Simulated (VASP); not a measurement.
A convergence study with VASP on Sn (diamond): one setting is varied, all else stays as given below, so the limit is that of these other settings. Each run relaxes cell and ions; the cell shown is the tightest run's result. The basis is that of the starting cell, so low cut-offs carry a Pulay error.

```
Sn
1.0
    0.00000     3.32803     3.32803
    3.32803     0.00000     3.32803
    3.32803     3.32803     0.00000
Sn
2
Cartesian
  0.00000   0.00000   0.00000
  1.66402   1.66402   1.66402
```

Computed with PBE GGA, VASP's PBE PAW potentials (set 64) (plane waves; VASP). The tightest run used: 700 eV cut-off, 6×6×6 Γ-centred mesh, Gaussian smearing of 0.050 eV, potentials Sn_d.

The reference is ENCUT = 700, which took about 70 core-seconds. Costs are core time on shared hosts, one run each; read them as rough ratios.

**Question.** Of the settings ENCUT = 200; ENCUT = 250; ENCUT = 300; ENCUT = 350; ENCUT = 400; ENCUT = 450; ENCUT = 500; ENCUT = 550; ENCUT = 600; ENCUT = 650; ENCUT = 700, which is the lowest that keeps the difference from the reference in relaxed volume (Å³/atom) within 0.1 from there on, and what does it cost?

**Answer.** ENCUT = 450; its cost over the reference is about 1/3.
```
setting      difference in relaxed volume (Å³/atom)  cost over the reference
-----------  --------------------------------------  -----------------------
ENCUT = 200                                   5.446                about 1/2
ENCUT = 250                                   0.640                about 1/8
ENCUT = 300                                   0.208                about 1/4
ENCUT = 350                                   0.394                about 1/5
ENCUT = 400                                   0.144                about 1/4
ENCUT = 450                                   0.005                about 1/3
ENCUT = 500                                   0.023     within a factor of 2
ENCUT = 550                                   0.044                about 1/2
ENCUT = 600                                   0.027     within a factor of 2
ENCUT = 650                                   0.005     within a factor of 2
ENCUT = 700                                   0.000                reference
```

Left out are rungs that failed or repeat a setting and relaxations that didn't move; long series are thinned to 24 rows.

The compound is Sn in the diamond structure, grey tin, stable below 13 °C.
